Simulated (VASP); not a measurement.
OSZICAR of a VASP run on MgO (rock salt):

### OSZICAR
```
       N       E                     dE             d eps       ncg     rms          rms(c)
DAV:   1     0.188017654399E+02    0.18802E+02   -0.53276E+03  1840   0.101E+03
DAV:   2    -0.133996962525E+02   -0.32201E+02   -0.31327E+02  1984   0.157E+02
DAV:   3    -0.138698578983E+02   -0.47016E+00   -0.47016E+00  2064   0.222E+01
DAV:   4    -0.138705540861E+02   -0.69619E-03   -0.69619E-03  2280   0.843E-01
DAV:   5    -0.138705547193E+02   -0.63318E-06   -0.63318E-06  2160   0.164E-02    0.675E+00
DAV:   6    -0.124889625578E+02    0.13816E+01   -0.89383E+00  1632   0.210E+01    0.225E+00
DAV:   7    -0.124628222474E+02    0.26140E-01   -0.42186E-02  1744   0.262E+00    0.129E+00
DAV:   8    -0.124489969658E+02    0.13825E-01   -0.21641E-02  1712   0.225E+00    0.150E-01
DAV:   9    -0.124488843803E+02    0.11259E-03   -0.72514E-04  2528   0.256E-01    0.579E-02
DAV:  10    -0.124489244343E+02   -0.40054E-04   -0.73997E-05  1688   0.918E-02    0.761E-03
DAV:  11    -0.124489239071E+02    0.52716E-06   -0.43899E-06  2168   0.219E-02    0.576E-03
DAV:  12    -0.124489243393E+02   -0.43213E-06   -0.14165E-06  1840   0.123E-02    0.794E-04
DAV:  13    -0.124489243557E+02   -0.16460E-07   -0.12305E-08  1040   0.160E-03
   1 F= -.12448924E+02 E0= -.12448924E+02  d E =-.263234E-11
```

Problem. Which electronic solver shows in the log?

Solution. It is blocked Davidson (ALGO = Normal, or the opening steps of other solvers). The INCAR had ALGO = Normal.

Problem. Can the final energy be trusted as converged?

Solution. The calculation finished and met its thresholds. It stopped with EDIFF = 1E-7, NELM = 100 (PBEsol GGA, plane waves, VASP's PBE PAW potentials (set 64)).

The compound is MgO in the rock salt structure. This cell was strained or had an atom moved on purpose.
